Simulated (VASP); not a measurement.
A run of VASP 6.6.1 is set up as follows.

The input INCAR:

```
PREC = Accurate
ENCUT = 520
EDIFF = 1E-7
ISMEAR = -1
SIGMA = 0.1
LREAL = F
LASPH = T
NELM = 100
ALGO = Normal
ISIF = 2
LWAVE = F
LCHARG = F
GGA = PE
NBANDS = 8
```

Contents of KPOINTS:

```
Automatic mesh
0
Gamma
  5 5 5
```

Contents of POSCAR:

```
Li
1.0
   -1.7154150880      1.7154150880      1.7154150880
    1.7154150880     -1.7154150880      1.7154150880
    1.7154150880      1.7154150880     -1.7154150880
Li
1
Direct
    0.0000000000      0.0000000000      0.0000000000
```

Potentials or basis: VASP PAW PBE potentials, release 64 (Li_sv).

The run is started by

```console
$ cat potpaw_PBE.64/Li_sv/POTCAR > POTCAR
$ mpirun -np 1 vasp_std > vasp.out
```

(1) What does it give for the band gap on the k mesh?

## Answers

(1) none (metal or under the smearing width).

Caveat: the k mesh is coarse (spacing up to 0.52 Å⁻¹), so the values aren't converged.

Cost: the PBE single point behind this took 1.5 s of wall time on one MPI rank of AMD EPYC 9R45 (Zen 5). The host was shared, so the time is rough.
